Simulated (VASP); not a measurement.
# In4SbAs3 (P3m1) in VASP: settings compared

Aim: see how the results for In4SbAs3 move with the level of theory and the settings. Levels: PBE, r2SCAN. Tasks: single point.

Program: VASP 6.6.1. These are calculated values, not measurements. Logs are shortened: lines on timing, memory, paths and dates and some standing lists are left out, and cuts for length are marked.

## Step 1: The cell of the first run

It takes space group P3m1 (No. 156, trigonal). The conventional cell has a = 4.390 Å, b = 4.390 Å, c = 14.456 Å, α = 90.00°, β = 90.00°, γ = 120.00°. As (site symmetry 3m) has 4 In at 2.66 to 2.67 Å within 3.5 Å. As (site symmetry 3m) has 4 In at 2.64 to 2.67 Å within 3.5 Å. Within 3.5 Å of As (site symmetry 3m) lie 4 In at 2.66 to 2.67 Å. Within 3.6 Å of Sb (site symmetry 3m) lie 4 In at 2.77 to 2.84 Å. Within 3.5 Å of In (site symmetry 3m) lie 4 As at 2.66 to 2.67 Å. In (site symmetry 3m) has 1 As at 2.64 Å and 3 Sb at 2.77 Å within 3.5 Å. Within 3.5 Å of In (site symmetry 3m) lie 4 As at 2.66 to 2.67 Å. In (site symmetry 3m) has 3 As at 2.67 Å and 1 Sb at 2.84 Å within 3.5 Å.

## Step 2: Single point, PBE

The input, INCAR:

```
PREC     = Accurate       # precision mode
ENCUT    = 520            # plane-wave cutoff, eV
EDIFF    = 1E-6           # SCF threshold, eV
ISMEAR   = -1             # smearing method
SIGMA    = 0.02           # smearing width, eV
LREAL    = False          # projectors in reciprocal space
LASPH    = True           # aspherical terms in the spheres
NELM     = 60             # most SCF steps
ALGO     = Normal         # electronic algorithm
ISIF     = 2              # what is computed and relaxed
LWAVE    = False          # write WAVECAR
LCHARG   = True           # write CHGCAR
GGA      = PE             # functional
LELF     = True           # ELF
LVHAR    = True         
NBANDS   = 46             # bands
```

The input, KPOINTS:

```
Automatic mesh
0
Gamma
  6 6 2
```

The input, POSCAR:

```
In4SbAs3
1.0
    4.3899780959      0.0000000000      0.0000000000
   -2.1949890480      3.8018325531      0.0000000000
    0.0000000000      0.0000000000     14.4560588850
As Sb In
3 1 4
Direct
    0.6666666667      0.3333333333     -0.0070260890
    0.6666666667      0.3333333333      0.5074190290
    0.3333333333      0.6666666667      0.7500803067
    0.3333333333      0.6666666667      0.2480512662
    0.6666666667      0.3333333333      0.8089767617
    0.6666666667      0.3333333333      0.3245449262
    0.3333333333      0.6666666667      0.5662363651
    0.3333333333      0.6666666667      0.0517174341
```

Potentials or basis: VASP PAW PBE potentials, release 64 (As, Sb, In_d).

Launch:

```sh
$ cat potpaw_PBE.64/As/POTCAR potpaw_PBE.64/Sb/POTCAR potpaw_PBE.64/In_d/POTCAR > POTCAR
$ mpirun -np 1 vasp_std > vasp.out
```

OUTCAR:

```text
PREC = Accurate
   ENCUT = 520
   EDIFF = 1E-6
   ISMEAR = -1
   LREAL = False
   LASPH = True
   NELM = 60
   ISIF = 2
   GGA = PE

 ion  position               nearest neighbor table
   1  0.667  0.333  0.993-   5 2.66   8 2.67   8 2.67   8 2.67
   2  0.667  0.333  0.507-   6 2.64   7 2.67   7 2.67   7 2.67
   3  0.333  0.667  0.750-   7 2.66   5 2.67   5 2.67   5 2.67
   4  0.333  0.667  0.248-   6 2.77   6 2.77   6 2.77   8 2.84
   5  0.667  0.333  0.809-   1 2.66   3 2.67   3 2.67   3 2.67
   6  0.667  0.333  0.325-   2 2.64   4 2.77   4 2.77   4 2.77
   7  0.333  0.667  0.566-   3 2.66   2 2.67   2 2.67   2 2.67
   8  0.333  0.667  0.052-   1 2.67   1 2.67   1 2.67   4 2.84

  LATTYP: Found a hexagonal cell.
 ALAT       =     4.3899780959
 C/A-ratio  =     3.2929683404

  Lattice vectors:

 A1 = (   4.3899780959,   0.0000000000,   0.0000000000)
 A2 = (  -2.1949890480,   3.8018325531,   0.0000000000)
 A3 = (   0.0000000000,   0.0000000000,  14.4560588850)

Analysis of symmetry for initial positions (statically):
=====================================================================
 Subroutine PRICEL returns:
 Original cell was already a primitive cell.

 Routine SETGRP: Setting up the symmetry group for a
 hexagonal supercell.

 Subroutine GETGRP returns: Found  6 space group operations
 (whereof  6 operations were pure point group operations)
 out of a pool of 24 trial point group operations.

The static configuration has the point symmetry C_3v.

Analysis of symmetry for dynamics (positions and initial velocities):
=====================================================================
 Subroutine PRICEL returns:
 Original cell was already a primitive cell.

 Routine SETGRP: Setting up the symmetry group for a
 hexagonal supercell.

 Subroutine GETGRP returns: Found  6 space group operations
 (whereof  6 operations were pure point group operations)
 out of a pool of 24 trial point group operations.

The dynamic configuration has the point symmetry C_3v.

 Subroutine INISYM returns: Found  6 space group operations
 (whereof  6 operations are pure point group operations),
 and found     1 'primitive' translations

----------------------------------------------------------------------------------------

[... 94 lines left out ...]
   LREAL  =      F    real-space projection
   EDIFFG = 0.1E-04   stopping-criterion for IOM
   NSW    =      0    number of steps for IOM
   IBRION =     -1    ionic relax: 0-MD 1-quasi-New 2-CG
   NFREE  =      0    steps in history (QN), initial steepest desc. (CG)
   ISIF   =      2    stress and relaxation
   ISYM   =      2    0-nonsym 1-usesym 2-fastsym
   POTIM  = 0.5000    time-step for ionic-motion
   TEBEG  =    0.0;   TEEND  =   0.0 temperature during run
   PSTRESS=    0.0 pullay stress
   NELECT =      72.0000    total number of electrons
   NUPDOWN=      -1.0000    fix difference up-down
   EMIN   =  10.00;   EMAX   =-10.00  energy-range for DOS
   EFERMI =   0.00;   METHOD = LEGACY
   ISMEAR =    -1;   SIGMA  =   0.02  broadening in eV -4-tet -1-fermi 0-gaus
   EFERMI_NEDOS =   21; number of points for ismear=-14 and -15
   IALGO  =     38    algorithm
   IMIX   =      4    mixing-type and parameters
     AMIX     =   0.40;   BMIX     =  1.00
     AMIX_MAG =   1.60;   BMIX_MAG =  1.00
  volume/ion in A,a.u.               =      30.16       203.52
  Fermi-wavevector in a.u.,A,eV,Ry     =   1.094000  2.067360 16.283937  1.196836
  Thomas-Fermi vector in A             =   2.230296
   LORBIT       =      0    0 simple, 1 ext, 2 COOP (PROOUT), +10 PAW based schemes
   GGA     = PE    functional components
   LHFCALC =     F    Hartree Fock is set to
   AEXX    =    0.0000 exact exchange contribution
   IVDW    =     0    specifies the selected vdW correction
   LEPSILON=     F    determine dielectric tensor
   LRPA    =     F    only Hartree local field effects (RPA)
 non-spin polarized calculation
  energy-cutoff  :      520.00
  volume of cell :      241.27
 maximum number of plane-waves:      6516
 NGX is ok and might be reduce to    36
   NGX = 17   NGY = 17   NGZ = 53

 number of electron      72.0000012 magnetization

 Free energy of the ion-electron system (eV)
  ---------------------------------------------------
  ext. energy  EPLUGINS =         0.00000000
  ---------------------------------------------------
  free energy    TOTEN  =       -29.81590427 eV

  energy without entropy =      -29.81449805  energy(sigma->0) =      -29.81520116

 E-fermi :   4.7427     XC(G=0):  -8.8369

 val. band max:        4.7355704302   @ k =   0.0000   0.0000   0.0000
 cond. band min:       4.7940873366   @ k =   0.0000   0.0000   0.5000
 fundamental gap:      0.0585169064
 Fermi energy:         4.7426556875

 k-point     1 :       0.0000    0.0000    0.0000
  band No.  band energies     occupation
      1     -10.1740      2.00000
      2     -10.1394      2.00000
      3     -10.0960      2.00000
      4     -10.0844      2.00000
      5     -10.0844      2.00000
      6     -10.0704      2.00000
[... 675 lines left out ...]
     45       9.4941      0.00000
     46      10.0970      0.00000

------------------------ aborting loop because EDIFF is reached ----------------------------------------

  FORCE on cell =-STRESS in cart. coord.  units (eV):
  Direction    XX          YY          ZZ          XY          YZ          ZX
  --------------------------------------------------------------------------------------
  -------------------------------------------------------------------------------------
  Total        2.7526542      2.7526542      2.7394796     -0.0000000     -0.0000000      0.0000000
  in kB       18.2791917     18.2791917     18.1917050     -0.0000000     -0.0000000      0.0000000
  external PRESSURE =      18.2500295 kB  Pullay stress =       0.0000000 kB

 VOLUME and BASIS-vectors are now :
 -----------------------------------------------------------------------------
  energy-cutoff  :      520.00
  volume of cell :      241.27
      direct lattice vectors                 reciprocal lattice vectors
     4.389978096  0.000000000  0.000000000     0.227791569  0.131515524  0.000000000
    -2.194989048  3.801832553  0.000000000     0.000000000  0.263031048  0.000000000
     0.000000000  0.000000000 14.456058885     0.000000000  0.000000000  0.069175147

 POSITION                                       TOTAL-FORCE (eV/Angst)
 -----------------------------------------------------------------------------------
      2.19499      1.26728     14.35449         0.000000     -0.000000      0.020778
      2.19499      1.26728      7.33528        -0.000000     -0.000000      0.015659
     -0.00000      2.53456     10.84321         0.000000     -0.000000      0.016917
     -0.00000      2.53456      3.58584        -0.000000     -0.000000     -0.045730
      2.19499      1.26728     11.69462         0.000000      0.000000     -0.017367
      2.19499      1.26728      4.69164        -0.000000     -0.000000      0.009041
     -0.00000      2.53456      8.18555        -0.000000      0.000000     -0.015889
     -0.00000      2.53456      0.74763         0.000000      0.000000      0.016590
 -----------------------------------------------------------------------------------
    total drift:                               -0.000000      0.000000     -0.002275

  FREE ENERGIE OF THE ION-ELECTRON SYSTEM (eV)
  ---------------------------------------------------
  free  energy   TOTEN  =       -29.8159042712 eV

  energy  without entropy=      -29.8144980494  energy(sigma->0) =      -29.81520116
```

Wall time 2.3 min (1 thread of Intel Xeon Platinum 8488C (Sapphire Rapids), shared host); peak memory 0.45 GiB.

Results:

```
Free energy            : -29.8159 eV
Pressure               : 1.8 GPa
Largest force          : 0.046 eV/Å
Band gap on the k mesh : zero (filled and empty bands touch)
```

Forces on the atoms (eV/Å):
```
As   0.000  0.000  0.021
As   0.000  0.000  0.016
As   0.000  0.000  0.017
Sb   0.000  0.000 -0.046
In   0.000  0.000 -0.017
In   0.000  0.000  0.009
In   0.000  0.000 -0.016
In   0.000  0.000  0.017
```

Caveat: semilocal functionals underestimate gaps, and a narrow one can read as zero; spin-orbit coupling is left out, which moves the levels of the heavy elements.

## Step 3: Single point, PBE

This run uses another cell than the first one, of 31.29 Å³/atom.

The input, INCAR:

```
ALGO = Normal ; EDIFF = 1E-7
ENCUT = 520 ; GGA = PE
ISIF = 2 ; ISMEAR = -1
LASPH = T ; LCHARG = F
LREAL = F ; LWAVE = F
NBANDS = 46 ; NELM = 100
PREC = Accurate ; SIGMA = 0.02
```

The input, KPOINTS:

```
k-points
0
Gamma
  6 6 2
```

The input, POSCAR:

```
In4SbAs3
1.0
    4.4470970486      0.0000000000      0.0000000000
   -2.2235485243      3.8512990172      0.0000000000
    0.0000000000      0.0000000000     14.6170432306
As Sb In
3 1 4
Direct
    0.6666666667      0.3333333333     -0.0068894770
    0.6666666667      0.3333333333      0.5074482295
    0.3333333333      0.6666666667      0.7502184987
    0.3333333333      0.6666666667      0.2482600557
    0.6666666667      0.3333333333      0.8087837866
    0.6666666667      0.3333333333      0.3243645126
    0.3333333333      0.6666666667      0.5661524900
    0.3333333333      0.6666666667      0.0516619040
```

Potentials or basis: VASP PAW PBE potentials, release 64 (As, Sb, In_d).

Launch:

```sh
$ cat potpaw_PBE.64/As/POTCAR potpaw_PBE.64/Sb/POTCAR potpaw_PBE.64/In_d/POTCAR > POTCAR
$ mpirun -np 1 vasp_std > vasp.out
```

Run time: 2.5 min. Hardware: 1 thread of Intel Xeon Platinum 8488C (Sapphire Rapids), shared host; peak memory 0.46 GiB.

It converged, with:

- Free energy: -29.8680 eV
- Pressure: 0.0 GPa
- Band gap on the k mesh: zero (filled and empty bands touch)

Levels at points of the mesh, in eV from the Fermi level:
```
           k point  band 34  band 35  band 36  band 37  band 38  band 39
(0.00, 0.00, 0.00)    -0.74    -0.44     0.00     0.00     0.04     0.42
(0.50, 0.00, 0.00)    -1.92    -1.77    -1.10     0.86     0.95     1.19
(0.00, 0.00, 0.50)    -0.66    -0.03    -0.03     0.02     0.27     0.44
(0.50, 0.00, 0.50)    -1.69    -1.59    -1.19     0.82     0.87     1.14
```

Caveat: semilocal functionals underestimate gaps, and a narrow one can read as zero; spin-orbit coupling is left out, which moves the levels of the heavy elements.

## Step 4: Single point, r2SCAN

The input, POSCAR:

```
In4SbAs3
1.0
    4.3899780959      0.0000000000      0.0000000000
   -2.1949890480      3.8018325531      0.0000000000
    0.0000000000      0.0000000000     14.4560588850
As Sb In
3 1 4
Direct
    0.6666666667      0.3333333333     -0.0070260890
    0.6666666667      0.3333333333      0.5074190290
    0.3333333333      0.6666666667      0.7500803067
    0.3333333333      0.6666666667      0.2480512662
    0.6666666667      0.3333333333      0.8089767617
    0.6666666667      0.3333333333      0.3245449262
    0.3333333333      0.6666666667      0.5662363651
    0.3333333333      0.6666666667      0.0517174341
```

The input, INCAR.step1:

```
SYSTEM = In4SbAs3
PREC = Accurate ; ENCUT = 520
ISMEAR = -1 ; SIGMA = 0.02
LREAL = .False. ; LASPH = .True.
NELM = 100 ; NBANDS = 46
GGA = PE ; ALGO = Normal
EDIFF = 1E-4 ; LWAVE = .True.
LCHARG = .False.
```

The input, INCAR.step2:

```
SYSTEM = In4SbAs3
PREC = Accurate ; ENCUT = 520
EDIFF = 1E-6 ; ISMEAR = -1
SIGMA = 0.02 ; LREAL = .False.
LASPH = .True. ; NELM = 100
ALGO = Normal ; ISIF = 2
LWAVE = .False. ; LCHARG = .True.
METAGGA = R2SCAN ; LMIXTAU = .True.
LELF = .True. ; LVHAR = .True.
NBANDS = 46 ; ISTART = 1
```

The input, KPOINTS:

```
regular mesh
0
Gamma
  6 6 2
  0 0 0
```

Launch:

```sh
$ cat potpaw_PBE.64/As/POTCAR potpaw_PBE.64/Sb/POTCAR potpaw_PBE.64/In_d/POTCAR > POTCAR
$ cp INCAR.step1 INCAR
$ mpirun -np 1 vasp_std > vasp.out
$ cp INCAR.step2 INCAR
$ mpirun -np 1 vasp_std > vasp.out
```

Run time: 10 min. Hardware: 1 thread of Intel Xeon Platinum 8488C (Sapphire Rapids), shared host; peak memory 0.48 GiB.

Results (log left out):

- Free energy: -162.6912 eV
- Pressure: 0.0 GPa
- Band gap on the k mesh: zero (filled and empty bands touch)

Forces on the atoms (eV/Å):
```
As   0.000  0.000 -0.001
As   0.000  0.000 -0.001
As   0.000  0.000 -0.001
Sb   0.000  0.000  0.001
In   0.000  0.000  0.002
In   0.000  0.000  0.000
In   0.000  0.000  0.002
In   0.000  0.000 -0.003
```

Levels at points of the mesh, in eV from the Fermi level:
| k point | band 33 | band 34 | band 35 | band 36 | band 37 | band 38 | band 39 | band 40 |
| --- | --- | --- | --- | --- | --- | --- | --- | --- |
| (0.00, 0.00, 0.00) | -0.85 | -0.54 | -0.47 | -0.01 | -0.01 | 0.37 | 0.76 | 1.88 |
| (0.50, 0.00, 0.00) | -2.28 | -2.12 | -1.97 | -1.23 | 1.08 | 1.17 | 1.40 | 1.89 |
| (0.00, 0.00, 0.50) | -0.77 | -0.77 | -0.04 | -0.04 | 0.34 | 0.58 | 0.77 | 1.92 |
| (0.50, 0.00, 0.50) | -2.04 | -1.89 | -1.78 | -1.32 | 1.07 | 1.13 | 1.33 | 1.68 |

Caveat: semilocal functionals underestimate gaps, and a narrow one can read as zero; the PAW data sets were made with another functional, which shifts forces and pressure a little; spin-orbit coupling is left out, which moves the levels of the heavy elements.

## Step 5: Overview

```csv
level,cell,gap on the mesh (eV),pressure (GPa)
PBE,"a = 4.390, b = 4.390, c = 14.456 Å, angles 90.0, 90.0, 120.0°, 8 atoms, atomic positions A",none,1.8
PBE,"a = 4.447, b = 4.447, c = 14.617 Å, angles 90.0, 90.0, 120.0°, 8 atoms, atomic positions B",none,0.0
r2SCAN,"a = 4.390, b = 4.390, c = 14.456 Å, angles 90.0, 90.0, 120.0°, 8 atoms, atomic positions A",none,0.0
```

Alike in all rows: task single point; potentials or basis VASP PAW PBE potentials, release 64 (As, Sb, In_d); no spin polarisation; k mesh 6 × 6 × 2; cutoff (eV) 520; smearing fermi-dirac 0.02 eV.

Caveats: semilocal functionals underestimate gaps, and a narrow one can read as zero; spin-orbit coupling is left out, which moves the levels of the heavy elements; the PAW data sets were made with another functional, which shifts forces and pressure a little (at least some runs).

Total energies depend on the potentials used, so only differences within one code and one set of settings carry meaning.

The gap in the log of VASP goes by the Fermi energy; the results here count the filled bands.